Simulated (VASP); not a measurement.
OSZICAR of a VASP run on CeO2 (fluorite):

File OSZICAR:
```
...
RMM:  24    -0.767187189661E+00   -0.34219E-08   -0.22094E-06  7407   0.372E-03    0.132E-03
RMM:  25    -0.767187160107E+00    0.29554E-07   -0.22012E-06  6744   0.333E-03    0.162E-03
RMM:  26    -0.767187235930E+00   -0.75823E-07   -0.16329E-06  5487   0.294E-03    0.187E-03
RMM:  27    -0.767187313600E+00   -0.77671E-07   -0.16391E-06  5248   0.266E-03    0.208E-03
RMM:  28    -0.767187285754E+00    0.27847E-07   -0.12447E-06  5472   0.239E-03    0.228E-03
RMM:  29    -0.767187337565E+00   -0.51812E-07   -0.13920E-06  5108   0.216E-03    0.245E-03
RMM:  30    -0.767187354155E+00   -0.16590E-07   -0.10598E-06  5152   0.196E-03    0.260E-03
RMM:  31    -0.767187395338E+00   -0.41183E-07   -0.10909E-06  5455   0.179E-03    0.272E-03
 Linear response to external field, progress :
  Direction:   3
       N       E                     dE             d eps       ncg     rms          rms(c)
RMM:   1    -0.397553095400E+00   -0.39755E+00   -0.20955E+00  4902   0.346E+01
RMM:   2    -0.728568029723E+00   -0.33101E+00   -0.19736E-01  5369   0.393E+00    0.856E-01
RMM:   3    -0.744302534683E+00   -0.15735E-01   -0.74520E-02  5818   0.160E+00    0.553E-01
RMM:   4    -0.761690839121E+00   -0.17388E-01   -0.31618E-02  6297   0.126E+00    0.101E-01
RMM:   5    -0.762788993363E+00   -0.10982E-02   -0.88916E-03  7545   0.432E-01    0.106E-01
RMM:   6    -0.764167215716E+00   -0.13782E-02   -0.20421E-03  7833   0.226E-01    0.888E-02
RMM:   7    -0.765316147637E+00   -0.11489E-02   -0.91402E-04  8256   0.132E-01    0.716E-02
RMM:   8    -0.767158569352E+00   -0.18424E-02   -0.54131E-04  7509   0.125E-01    0.250E-02
RMM:   9    -0.766901677929E+00    0.25689E-03   -0.30984E-04  7655   0.905E-02    0.864E-03
RMM:  10    -0.766980981839E+00   -0.79304E-04   -0.15021E-04  8476   0.541E-02    0.772E-03
RMM:  11    -0.767035276321E+00   -0.54294E-04   -0.13017E-04  8639   0.385E-02    0.113E-02
RMM:  12    -0.766942638812E+00    0.92638E-04   -0.39926E-05  8179   0.283E-02    0.242E-02
RMM:  13    -0.767061862539E+00   -0.11922E-03   -0.45421E-05  7764   0.261E-02    0.105E-02
RMM:  14    -0.767091185623E+00   -0.29323E-04   -0.23590E-05  8446   0.186E-02    0.908E-03
RMM:  15    -0.767100271248E+00   -0.90856E-05   -0.15297E-05  8541   0.142E-02    0.928E-03
RMM:  16    -0.767154132741E+00   -0.53861E-04   -0.13998E-05  7823   0.136E-02    0.300E-03
RMM:  17    -0.767168634753E+00   -0.14502E-04   -0.85390E-06  8488   0.106E-02    0.210E-03
RMM:  18    -0.767176253670E+00   -0.76189E-05   -0.79941E-06  8066   0.947E-03    0.137E-03
RMM:  19    -0.767177962249E+00   -0.17086E-05   -0.50763E-06  8373   0.785E-03    0.934E-04
RMM:  20    -0.767181282570E+00   -0.33203E-05   -0.48924E-06  8227   0.696E-03    0.747E-04
RMM:  21    -0.767184822675E+00   -0.35401E-05   -0.35305E-06  8603   0.590E-03    0.278E-04
RMM:  22    -0.767185906949E+00   -0.10843E-05   -0.29650E-06  8800   0.503E-03    0.631E-04
RMM:  23    -0.767186608610E+00   -0.70166E-06   -0.24243E-06  8427   0.439E-03    0.863E-04
RMM:  24    -0.767186452363E+00    0.15625E-06   -0.19182E-06  7660   0.383E-03    0.131E-03
RMM:  25    -0.767186501685E+00   -0.49322E-07   -0.16613E-06  7068   0.343E-03    0.164E-03
RMM:  26    -0.767186801991E+00   -0.30031E-06   -0.12506E-06  5673   0.302E-03    0.184E-03
RMM:  27    -0.767186833557E+00   -0.31566E-07   -0.11467E-06  5062   0.272E-03    0.210E-03
RMM:  28    -0.767186855296E+00   -0.21739E-07   -0.10314E-06  4959   0.243E-03    0.231E-03
RMM:  29    -0.767186946349E+00   -0.91053E-07   -0.82810E-07  4928   0.219E-03    0.249E-03
RMM:  30    -0.767186886438E+00    0.59911E-07   -0.80186E-07  4977   0.197E-03    0.268E-03
RMM:  31    -0.767186923780E+00   -0.37342E-07   -0.61619E-07  4842   0.178E-03    0.280E-03
RMM:  32    -0.767186881101E+00    0.42680E-07   -0.58748E-07  4852   0.162E-03    0.294E-03
 Linear response DOF=           2
 Linear response progress:
  Degree of freedom:   1/  2
       N       E                     dE             d eps       ncg     rms          rms(c)
RMM:   1    -0.325298775891E+00   -0.32530E+00   -0.21127E-01  5629   0.120E+01
RMM:   2    -0.339426004730E+00   -0.14127E-01   -0.98872E-02  6242   0.235E+00    0.273E-01
RMM:   3    -0.341930787618E+00   -0.25048E-02   -0.21025E-02  7410   0.725E-01    0.143E-01
RMM:   4    -0.343241453364E+00   -0.13107E-02   -0.49284E-03  8034   0.331E-01    0.727E-02
RMM:   5    -0.344298033120E+00   -0.10566E-02   -0.30324E-03  8097   0.220E-01    0.396E-02
RMM:   6    -0.344740076941E+00   -0.44204E-03   -0.17106E-03  8135   0.155E-01    0.452E-02
RMM:   7    -0.344780650890E+00   -0.40574E-04   -0.11870E-03  8348   0.117E-01    0.833E-02
RMM:   8    -0.345376534426E+00   -0.59588E-03   -0.61839E-04  7102   0.108E-01    0.384E-02
RMM:   9    -0.345438884382E+00   -0.62350E-04   -0.43637E-04  8391   0.733E-02    0.456E-02
RMM:  10    -0.345431419967E+00    0.74644E-05   -0.34242E-04  8504   0.578E-02    0.626E-02
RMM:  11    -0.345525912973E+00   -0.94493E-04   -0.18942E-04  8227   0.472E-02    0.553E-02
RMM:  12    -0.345604072666E+00   -0.78160E-04   -0.14070E-04  8359   0.391E-02    0.499E-02
RMM:  13    -0.345694285244E+00   -0.90213E-04   -0.10271E-04  8086   0.336E-02    0.402E-02
RMM:  14    -0.345768874231E+00   -0.74589E-04   -0.70165E-05  8210   0.289E-02    0.312E-02
RMM:  15    -0.345949068429E+00   -0.18019E-03   -0.68007E-05  8274   0.305E-02    0.488E-03
RMM:  16    -0.345968377770E+00   -0.19309E-04   -0.37745E-05  8480   0.212E-02    0.401E-03
RMM:  17    -0.345998975703E+00   -0.30598E-04   -0.42044E-05  8398   0.185E-02    0.250E-03
RMM:  18    -0.346032673404E+00   -0.33698E-04   -0.23120E-05  8158   0.159E-02    0.281E-03
RMM:  19    -0.346049220179E+00   -0.16547E-04   -0.22859E-05  8487   0.134E-02    0.353E-03
RMM:  20    -0.346049155588E+00    0.64591E-07   -0.15455E-05  8633   0.112E-02    0.233E-03
RMM:  21    -0.346057061502E+00   -0.79059E-05   -0.12928E-05  8327   0.978E-03    0.228E-03
RMM:  22    -0.346060436755E+00   -0.33753E-05   -0.10436E-05  8530   0.836E-03    0.183E-03
RMM:  23    -0.346078527090E+00   -0.18090E-04   -0.82103E-06  8222   0.798E-03    0.370E-03
RMM:  24    -0.346072284917E+00    0.62422E-05   -0.65100E-06  7983   0.655E-03    0.211E-03
RMM:  25    -0.346069348690E+00    0.29362E-05   -0.55904E-06  8393   0.562E-03    0.109E-03
RMM:  26    -0.346074800812E+00   -0.54521E-05   -0.47488E-06  7812   0.510E-03    0.138E-03
RMM:  27    -0.346073541388E+00    0.12594E-05   -0.34952E-06  8253   0.430E-03    0.847E-04
RMM:  28    -0.346073858677E+00   -0.31729E-06   -0.31255E-06  8249   0.389E-03    0.472E-04
RMM:  29    -0.346072865129E+00    0.99355E-06   -0.25634E-06  8108   0.334E-03    0.113E-04
RMM:  30    -0.346071902948E+00    0.96218E-06   -0.21981E-06  8348   0.295E-03    0.380E-04
RMM:  31    -0.346072607060E+00   -0.70411E-06   -0.19567E-06  8413   0.257E-03    0.463E-04
RMM:  32    -0.346072710976E+00   -0.10392E-06   -0.16236E-06  8858   0.227E-03    0.676E-04
RMM:  33    -0.346072734869E+00   -0.23893E-07   -0.14743E-06  8471   0.201E-03    0.841E-04
RMM:  34    -0.346073321174E+00   -0.58631E-06   -0.11710E-06  8121   0.180E-03    0.921E-04
RMM:  35    -0.346073195735E+00    0.12544E-06   -0.11322E-06  8445   0.160E-03    0.107E-03
RMM:  36    -0.346073460561E+00   -0.26483E-06   -0.84538E-07  8316   0.144E-03    0.116E-03
RMM:  37    -0.346073473837E+00   -0.13276E-07   -0.84361E-07  8654   0.128E-03    0.125E-03
RMM:  38    -0.346073564475E+00   -0.90638E-07   -0.61827E-07  8267   0.116E-03    0.134E-03
RMM:  39    -0.346073620687E+00   -0.56213E-07   -0.59746E-07  8517   0.105E-03    0.140E-03
RMM:  40    -0.346073714218E+00   -0.93530E-07   -0.44481E-07  8056   0.952E-04    0.147E-03
 Linear response progress:
  Degree of freedom:   2/  2
       N       E                     dE             d eps       ncg     rms          rms(c)
RMM:   1    -0.374850538459E+00   -0.37485E+00    0.18309E-01 12546   0.427E+00
RMM:   2    -0.361648069511E+00    0.13202E-01   -0.19057E-02  8838   0.116E+00    0.290E-01
RMM:   3    -0.364714876706E+00   -0.30668E-02   -0.11252E-02 10836   0.449E-01    0.194E-01
RMM:   4    -0.366619263675E+00   -0.19044E-02   -0.18782E-03 10478   0.277E-01    0.427E-02
RMM:   5    -0.366588402270E+00    0.30861E-04   -0.40483E-04 13062   0.817E-02    0.260E-02
RMM:   6    -0.366654603987E+00   -0.66202E-04   -0.66572E-05 13862   0.352E-02    0.907E-03
RMM:   7    -0.366671406747E+00   -0.16803E-04   -0.12676E-05 13905   0.213E-02    0.693E-03
RMM:   8    -0.366692592597E+00   -0.21186E-04   -0.75491E-06 14966   0.120E-02    0.366E-03
RMM:   9    -0.366697535207E+00   -0.49426E-05   -0.26788E-06 14603   0.801E-03    0.153E-03
RMM:  10    -0.366699243315E+00   -0.17081E-05   -0.13447E-06 15337   0.477E-03    0.921E-04
RMM:  11    -0.366700001045E+00   -0.75773E-06   -0.72803E-07 15193   0.332E-03    0.427E-04
RMM:  12    -0.366699927998E+00    0.73047E-07   -0.43288E-07 15463   0.245E-03    0.200E-04
RMM:  13    -0.366699519393E+00    0.40861E-06   -0.17615E-07 15189   0.185E-03    0.220E-04
RMM:  14    -0.366699380201E+00    0.13919E-06   -0.13049E-07 15409   0.141E-03    0.984E-05
RMM:  15    -0.366699341634E+00    0.38567E-07   -0.48742E-08 15650   0.109E-03    0.541E-05
RMM:  16    -0.366699408017E+00   -0.66383E-07   -0.36316E-08 15307   0.862E-04    0.129E-04
RMM:  17    -0.366699366977E+00    0.41040E-07   -0.19349E-08 15305   0.710E-04    0.291E-05
RMM:  18    -0.366699404057E+00   -0.37080E-07   -0.81918E-09 15418   0.567E-04    0.430E-05
RMM:  19    -0.366699408995E+00   -0.49381E-08   -0.10962E-08 14833   0.476E-04    0.118E-04
 Linear response finished
```

**Question.** Which electronic solver shows in the log?

**Answer.** The lines shown are labelled RMM. They belong to the linear response to fields and atomic displacements, so they don't tell which solver found the ground state. The INCAR had ALGO = Normal.

**Question.** How was spin treated?

**Answer.** Without spin polarisation: the INCAR sets no ISPIN, and VASP's default is a run without spin. The linear-response lines shown can't tell.

**Question.** Did the linear response finish, and is its last E the crystal's total energy?

**Answer.** It finished, as the last line says, and each full block shown ended before the limit of NELM = 100 steps. The E column belongs to the response to a field or displacement and isn't the crystal's total energy. The run had EDIFF = 1E-8 (PBEsol GGA, plane waves, VASP's PBE PAW potentials (set 64)).

The compound is CeO2 in the fluorite structure. It was relaxed first. The run is not spin-polarised, so no magnetic state was tried.
